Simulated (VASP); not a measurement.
A convergence study with VASP on YN (rock salt): a few settings are varied, all else stays as given below, so the limit is that of these other settings. The cell's lengths are 1 % over those of the tabulated start and one atom is moved, so it is off equilibrium.

```
CELL_PARAMETERS angstrom
      0.00000     2.46440     2.46440
      2.46440     0.00000     2.46440
      2.46440     2.46440     0.00000
ATOMIC_POSITIONS crystal
  Y  0.00000 0.00000 0.00000
  N  0.48770 0.51229 0.51230
```

The numbers are results of PBE GGA, VASP's PBE PAW potentials (set 64) (plane waves; VASP 6.6.1), not measurements. The last row used: LREAL = Auto, 700 eV cut-off, 8×8×8 Γ-centred mesh, Gaussian smearing of 0.050 eV, potentials Y_sv N.

Gaps are read on the run's mesh, which can miss a band edge.

```tsv
setting	E (eV/atom)	pressure (GPa)	largest force (eV/Å)	gap on the mesh (eV)	plane waves
ENCUT = 400, LREAL = .FALSE., PREC = Normal	-9.1141	-4.45	0.079	0.256	560
ENCUT = 500, LREAL = .FALSE., PREC = Normal	-9.1114	-2.21	0.077	0.254	778
ENCUT = 600, LREAL = .FALSE., PREC = Normal	-9.1120	-2.27	0.077	0.254	1012
ENCUT = 700, LREAL = .FALSE., PREC = Normal	-9.1136	-2.28	0.077	0.255	1283
ENCUT = 500, LREAL = .FALSE., PREC = Accurate	-9.1114	-2.21	0.077	0.254	778
ENCUT = 600, LREAL = .FALSE., PREC = Accurate	-9.1120	-2.27	0.077	0.254	1012
ENCUT = 400, LREAL = Auto, PREC = Normal	-9.1139	-4.46	0.079	0.256	560
ENCUT = 500, LREAL = Auto, PREC = Normal	-9.1113	-2.20	0.077	0.254	778
ENCUT = 600, LREAL = Auto, PREC = Normal	-9.1120	-2.27	0.078	0.254	1012
ENCUT = 700, LREAL = Auto, PREC = Normal	-9.1136	-2.28	0.079	0.255	1283
ENCUT = 400, LREAL = Auto, PREC = Accurate	-9.1137	-4.47	0.079	0.256	560
ENCUT = 500, LREAL = Auto, PREC = Accurate	-9.1113	-2.21	0.077	0.254	778
ENCUT = 600, LREAL = Auto, PREC = Accurate	-9.1120	-2.27	0.077	0.254	1012
ENCUT = 700, LREAL = Auto, PREC = Accurate	-9.1138	-2.29	0.077	0.255	1283
```

Left out are rungs that failed or repeat a setting and relaxations that didn't move; long series are thinned to 24 rows.

The compound is YN in the rock salt structure. The cell was not relaxed at this level, it is distorted from the ideal structure.
